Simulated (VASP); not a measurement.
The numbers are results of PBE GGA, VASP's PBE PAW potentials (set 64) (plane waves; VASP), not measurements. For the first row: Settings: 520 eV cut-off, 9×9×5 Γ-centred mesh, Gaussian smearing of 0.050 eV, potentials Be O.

```tsv
system	energy (eV/atom)
BeO (wurtzite)	-7.1154
Be atom	-0.0385
O atom	-1.9053
```

Atoms are spin-polarised in a large box without symmetry, with the spin fixed by Hund's rule, and may not be in the lowest state of each functional; no zero-point energy is added.

**Question.** What is the cohesive energy per atom of BeO?

**Answer.** The references average (2×(-0.0385) + 2×(-1.9053))/4 = -0.9719 eV, so the cohesive energy is -0.9719 − (-7.1154) = 6.144 eV/atom. Measured: 6.190 eV/atom at 0 K (as given by CRC Handbook of Chemistry and Physics, Standard Thermodynamic Properties of Chemical Substances; atomisation enthalpy at 298 K (6.129) less the gas atoms' H298-H0 (0.067), plus the solid's thermal (0.015) and zero-point (0.112) energy from a Debye model with theta = 1156 K fitted to S(298) = 13.8 J/(mol K); atoms in their measured spin-orbit ground levels; the uncertainty is an estimate of this correction alone).
